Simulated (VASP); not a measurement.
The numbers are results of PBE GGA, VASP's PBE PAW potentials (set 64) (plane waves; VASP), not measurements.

Input for VASP

### KPOINTS
```
Automatic mesh
0
Gamma
4 10 1
0 0 0
```

**INCAR**
```
# general
SYSTEM  = Ir(211) slab
PREC    = Normal
ENCUT   = 400   # plane-wave cut-off (eV)
LREAL   = Auto   # projection in real space or not
LASPH   = .True.

# electronic loop
EDIFF   = 1E-5   # SCF stop (eV)
NELM    = 100
NELMIN  = 4
ALGO    = Normal   # blocked Davidson
LMAXMIX = 6   # l cut-off of mixed one-centre charges

# smearing
ISMEAR  = 1   # Methfessel-Paxton
SIGMA   = 0.1   # width (eV)

# functional
GGA     = PE   # PBE

# ions
IBRION  = 2   # conjugate gradients
NSW     = 120
ISIF    = 2   # forces and stress, cell fixed
EDIFFG  = -0.03

# output
LWAVE   = .True.
LCHARG  = .False.

# other
LDIPOL  = .True.
IDIPOL  = 3
DIPOL   = 0.5 0.5 0.5
```

**POSCAR**
```
Ir(211) slab
1.0
  6.7062055788   0.0000000000   0.0000000000
  0.0000000000   2.7377969646   0.0000000000
  0.0000000000   0.0000000000  29.3503452107
Ir
18
Cartesian
  4.5405052150   0.6844492412   8.0979604746
  6.6975190589   2.0533477234   8.8162490662
  2.2107617921   0.6844492412   9.4526900055
  4.4403270161   2.0533477234  10.3436349026
  0.0041689509   0.6844492412  11.1466173171
  2.2248398102   2.0533477234  11.8752853237
  4.4508052417   0.6844492412  12.6964424316
  6.6955729281   2.0533477234  13.4845752590
  2.2336976744   0.6844492412  14.2501192125
  4.4725079044   2.0533477234  15.1002259982
  0.0106326507   0.6844492412  15.8657699517
  2.2554003371   2.0533477234  16.6539027791
  4.4813657686   0.6844492412  17.4750598870
  6.7020366279   2.0533477234  18.2037278936
  2.2658785627   0.6844492412  19.0067103081
  4.4954437867   2.0533477234  19.8976552052
  0.0086865199   0.6844492412  20.5340961445
  2.1657003638   2.0533477234  21.2523847361
```

POTCAR, in this order: Ir (PBE.64 set). Program: vasp_std.

Output

### OSZICAR
```
       N       E                     dE             d eps       ncg     rms          rms(c)
DAV:   1     0.148165525991E+04    0.14817E+04   -0.59747E+04  3524   0.123E+03
DAV:   2    -0.185061140119E+02   -0.15002E+04   -0.14094E+04  3588   0.432E+02
DAV:   3    -0.152166299885E+03   -0.13366E+03   -0.12281E+03  4727   0.117E+02
DAV:   4    -0.162557619027E+03   -0.10391E+02   -0.97759E+01  4904   0.302E+01
DAV:   5    -0.163124309958E+03   -0.56669E+00   -0.54295E+00  5120   0.540E+00    0.564E+01
DAV:   6    -0.162473431168E+03    0.65088E+00   -0.38809E+01  5352   0.352E+01    0.443E+01
DAV:   7    -0.269864970875E+03   -0.10739E+03   -0.51151E+02  6881   0.145E+02    0.928E+01
DAV:   8    -0.222316111913E+03    0.47549E+02   -0.15207E+02  5512   0.468E+01    0.731E+01
DAV:   9    -0.188299477337E+03    0.34017E+02   -0.11244E+02  5983   0.671E+01    0.467E+01
DAV:  10    -0.151426073926E+03    0.36873E+02   -0.98853E+01  6407   0.521E+01    0.129E+01
DAV:  11    -0.154092701151E+03   -0.26666E+01   -0.40620E+01  5640   0.283E+01    0.159E+01
DAV:  12    -0.153296484505E+03    0.79622E+00   -0.79418E+00  5704   0.180E+01    0.104E+01
DAV:  13    -0.153471616915E+03   -0.17513E+00   -0.10116E+00  5888   0.570E+00    0.971E+00
DAV:  14    -0.153466379332E+03    0.52376E-02   -0.30670E-01  5872   0.353E+00    0.824E+00
DAV:  15    -0.153194133849E+03    0.27225E+00   -0.36470E-01  6344   0.415E+00    0.510E+00
DAV:  16    -0.153152645071E+03    0.41489E-01   -0.45054E-01  5800   0.367E+00    0.393E+00
DAV:  17    -0.153157060323E+03   -0.44153E-02   -0.11715E-01  5832   0.216E+00    0.361E+00
DAV:  18    -0.153098383713E+03    0.58677E-01   -0.62819E-02  5912   0.171E+00    0.256E+00
DAV:  19    -0.153067957981E+03    0.30426E-01   -0.58393E-02  5736   0.143E+00    0.134E+00
DAV:  20    -0.153064650293E+03    0.33077E-02   -0.25110E-02  5128   0.888E-01    0.717E-01
DAV:  21    -0.153066694817E+03   -0.20445E-02   -0.18663E-02  5551   0.884E-01    0.734E-01
DAV:  22    -0.153064507595E+03    0.21872E-02   -0.31203E-03  5576   0.401E-01    0.578E-01
DAV:  23    -0.153061990888E+03    0.25167E-02   -0.65791E-03  6640   0.501E-01    0.191E-01
DAV:  24    -0.153061974464E+03    0.16424E-04   -0.92584E-04  5144   0.164E-01    0.160E-01
DAV:  25    -0.153062166474E+03   -0.19201E-03   -0.44936E-04  5944   0.145E-01    0.181E-01
DAV:  26    -0.153062101608E+03    0.64866E-04   -0.14239E-04  5000   0.830E-02    0.169E-01
DAV:  27    -0.153062034734E+03    0.66875E-04   -0.26170E-04  5656   0.933E-02    0.978E-02
DAV:  28    -0.153062029385E+03    0.53487E-05   -0.44649E-05  3112   0.336E-02
   1 F= -.15306203E+03 E0= -.15305839E+03  d E =-.153062E+03
       N       E                     dE             d eps       ncg     rms          rms(c)
DAV:   1    -0.153062459868E+03   -0.42513E-03   -0.17002E-01  3520   0.108E+00    0.980E-02
DAV:   2    -0.153065309241E+03   -0.28494E-02   -0.93606E-03  5872   0.596E-01    0.482E-01
DAV:   3    -0.153062673526E+03    0.26357E-02   -0.55346E-03  5904   0.516E-01    0.655E-02
DAV:   4    -0.153062702773E+03   -0.29246E-04   -0.59622E-04  5783   0.132E-01    0.753E-02
DAV:   5    -0.153062666743E+03    0.36030E-04   -0.17394E-04  5190   0.959E-02    0.351E-02
DAV:   6    -0.153062706764E+03   -0.40021E-04   -0.18335E-04  5295   0.783E-02    0.586E-02
DAV:   7    -0.153062681406E+03    0.25359E-04   -0.10552E-04  4046   0.636E-02    0.203E-02
DAV:   8    -0.153062687343E+03   -0.59375E-05   -0.15287E-05  2052   0.278E-02
   2 F= -.15306269E+03 E0= -.15305901E+03  d E =-.657958E-03
       N       E                     dE             d eps       ncg     rms          rms(c)
DAV:   1    -0.153062689008E+03   -0.76021E-05   -0.20243E-01  3500   0.118E+00    0.620E-02
DAV:   2    -0.153063140837E+03   -0.45183E-03   -0.34642E-03  5413   0.290E-01    0.128E-01
DAV:   3    -0.153063044482E+03    0.96355E-04   -0.88255E-04  5784   0.219E-01    0.102E-01
DAV:   4    -0.153062972373E+03    0.72109E-04   -0.16092E-04  4464   0.886E-02    0.492E-02
DAV:   5    -0.153062972567E+03   -0.19419E-06   -0.39992E-05  2662   0.457E-02
   3 F= -.15306297E+03 E0= -.15305927E+03  d E =-.943182E-03
       N       E                     dE             d eps       ncg     rms          rms(c)
DAV:   1    -0.153063241355E+03   -0.26898E-03   -0.17489E-01  3496   0.110E+00    0.613E-02
DAV:   2    -0.153063707774E+03   -0.46642E-03   -0.30485E-03  5429   0.305E-01    0.151E-01
DAV:   3    -0.153063533353E+03    0.17442E-03   -0.12220E-03  5727   0.261E-01    0.111E-01
DAV:   4    -0.153063456557E+03    0.76795E-04   -0.15185E-04  4798   0.838E-02    0.599E-02
DAV:   5    -0.153063459804E+03   -0.32461E-05   -0.31439E-05  2674   0.410E-02
   4 F= -.15306346E+03 E0= -.15305977E+03  d E =-.487236E-03
       N       E                     dE             d eps       ncg     rms          rms(c)
DAV:   1    -0.153062665557E+03    0.79100E-03   -0.98702E-01  3492   0.260E+00    0.142E-01
DAV:   2    -0.153066128692E+03   -0.34631E-02   -0.19935E-02  5492   0.795E-01    0.428E-01
DAV:   3    -0.153064155995E+03    0.19727E-02   -0.78619E-03  5879   0.639E-01    0.213E-01
DAV:   4    -0.153063955391E+03    0.20060E-03   -0.71946E-04  5483   0.157E-01    0.160E-01
DAV:   5    -0.153063925567E+03    0.29824E-04   -0.11943E-04  4782   0.774E-02    0.148E-01
DAV:   6    -0.153063772084E+03    0.15348E-03   -0.56770E-04  5788   0.133E-01    0.535E-02
DAV:   7    -0.153063744025E+03    0.28059E-04   -0.25387E-04  5743   0.103E-01    0.271E-02
DAV:   8    -0.153063742812E+03    0.12128E-05   -0.52985E-05  2989   0.549E-02
   5 F= -.15306374E+03 E0= -.15306003E+03  d E =-.770245E-03
       N       E                     dE             d eps       ncg     rms          rms(c)
DAV:   1    -0.153063716702E+03    0.27324E-04   -0.60065E-02  3494   0.639E-01    0.351E-02
DAV:   2    -0.153063911444E+03   -0.19474E-03   -0.10290E-03  5280   0.163E-01    0.122E-01
DAV:   3    -0.153063790804E+03    0.12064E-03   -0.47744E-04  5262   0.172E-01    0.370E-02
DAV:   4    -0.153063777850E+03    0.12954E-04   -0.38906E-05  2690   0.398E-02    0.303E-02
DAV:   5    -0.153063776772E+03    0.10781E-05   -0.11635E-05  2062   0.250E-02
   6 F= -.15306378E+03 E0= -.15306005E+03  d E =-.804205E-03
```

**OUTCAR**
```
------------------------ aborting loop because EDIFF is reached ----------------------------------------
  FORCE on cell =-STRESS in cart. coord.  units (eV):
  Direction    XX          YY          ZZ          XY          YZ          ZX
  --------------------------------------------------------------------------------------
  Total       -6.3490969     -9.8479630     -0.3088945      0.0000000      0.0000000     -0.3258215
  in kB      -18.8769237    -29.2796362     -0.9183949      0.0000000      0.0000000     -0.9687218
  external PRESSURE =     -16.3583183 kB  Pullay stress =       0.0000000 kB
  volume of cell :      538.88
      direct lattice vectors                 reciprocal lattice vectors
     6.706205579  0.000000000  0.000000000     0.149115620  0.000000000  0.000000000
     0.000000000  2.737796965  0.000000000     0.000000000  0.365257180  0.000000000
     0.000000000  0.000000000 29.350345211     0.000000000  0.000000000  0.034071150
 POSITION                                       TOTAL-FORCE (eV/Angst)
 -----------------------------------------------------------------------------------
      4.53870      0.68445      8.10852         0.012699      0.000000     -0.006640
      6.70076      2.05335      8.82000         0.009901      0.000000      0.016939
      2.21240      0.68445      9.46185         0.007437      0.000000     -0.003859
      4.44741      2.05335     10.35211        -0.010774      0.000000      0.004218
      0.00840      0.68445     11.14962         0.002756      0.000000     -0.004346
      2.22793      2.05335     11.87787        -0.005461      0.000000      0.003522
      4.45137      0.68445     12.70051         0.013299      0.000000      0.015926
      6.69398      2.05335     13.48504         0.016115      0.000000      0.020989
      2.23233      0.68445     14.24979         0.006712      0.000000      0.009193
      4.47388      2.05335     15.10055        -0.006712      0.000000     -0.009193
      0.01222      0.68445     15.86531        -0.016115     -0.000000     -0.020989
      2.25484      2.05335     16.64983        -0.013299     -0.000000     -0.015926
      4.47827      0.68445     17.47248         0.005461      0.000000     -0.003522
      6.69781      2.05335     18.20072        -0.002756      0.000000      0.004346
      2.25879      0.68445     18.99823         0.010774      0.000000     -0.004218
      4.49381      2.05335     19.88850        -0.007437      0.000000      0.003859
      0.00544      0.68445     20.53034        -0.009901     -0.000000     -0.016939
      2.16750      2.05335     21.24183        -0.012699      0.000000      0.006640
 -----------------------------------------------------------------------------------
    total drift:                                0.000000      0.000000      0.000000
  FREE ENERGIE OF THE ION-ELECTRON SYSTEM (eV)
  ---------------------------------------------------
  free  energy   TOTEN  =      -153.0637767718 eV

  energy  without entropy=     -153.0525965554  energy(sigma->0) =     -153.06005003

 reached required accuracy - stopping structural energy minimisation
```
(Selected blocks of OUTCAR.)

### CONTCAR
```
Ir(211) slab
   1.00000000000000
     6.7062055787999997    0.0000000000000000    0.0000000000000000
     0.0000000000000000    2.7377969646000002    0.0000000000000000
     0.0000000000000000    0.0000000000000000   29.3503452106999987
  Ir
    18
Direct
     0.6767916219225076    0.2500000000000000    0.2762664489561573
     0.9991886440989085    0.7500000000000000    0.3005075862672251
     0.3299029359962969    0.2500000000000000    0.3223760318594787
     0.6631785454512443    0.7500000000000000    0.3527083424530879
     0.0012522552548813    0.2500000000000000    0.3798804754965558
     0.3322193224204056    0.7500000000000000    0.4046925988699462
     0.6637688331542522    0.2500000000000000    0.4327211116402521
     0.9981776857961443    0.7500000000000000    0.4594508168563035
     0.3328753209726483    0.2500000000000000    0.4855067393954427
     0.6671246790273517    0.7500000000000000    0.5144932606045572
     0.0018223142038558    0.2500000000000000    0.5405491831436966
     0.3362311668457480    0.7500000000000000    0.5672788883597482
     0.6677806775795945    0.2500000000000000    0.5953074011300538
     0.9987477447451187    0.7500000000000000    0.6201195245034442
     0.3368214545487556    0.2500000000000000    0.6472916575469119
     0.6700970640037031    0.7500000000000000    0.6776239681405213
     0.0008113559010915    0.2500000000000000    0.6994924137327749
     0.3232083780774923    0.7500000000000000    0.7237335510438427
```

The cell is a thin slab with vacuum, built from Ir (fcc): (211) face.
